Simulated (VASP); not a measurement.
Input:

```yaml
crystal:
  lattice:
    - [0.00000, 3.12560, 3.12560]
    - [3.12560, 0.00000, 3.12560]
    - [3.12560, 3.12560, 0.00000]
  atoms:
    - { symbol: K, position: [0.00000, 0.00000, 0.00000] }
    - { symbol: Cl, position: [0.50000, 0.50000, 0.50000] }
```

Level of theory: PBEsol GGA, VASP's PBE PAW potentials (set 64) (plane waves; VASP). Numerical set-up: 480 eV cut-off, 8×8×8 Γ-centred mesh, Gaussian smearing of 0.050 eV, potentials K_sv Cl.

Stress in GPa, positive for a compressed cell; the cube axes lie along x, y and z, and the ions stay on their sites.

```csv
strain,σxx,σyy,σzz
none,-0.03,-0.03,-0.03
"εxx = +1.0 %, εzz = +1.0 %",-0.49,-0.15,-0.49
"εxx = -0.5 %, εyy = -0.5 %",0.23,0.23,0.03
"εyy = -0.5 %, εzz = -0.5 %",0.03,0.23,0.23
```

**Question.** Fit C11 and C12 to these rows.

**Answer.** Least squares on Δσ_i = −C11 ε_i − C12 (ε_j + ε_k) over all components shown gives C11 = 42 GPa and C12 = 6 GPa.

Left out are shears, moved atoms, failed runs and, from the fit, strains over 2.5 %.

The compound is KCl in the rock salt structure.
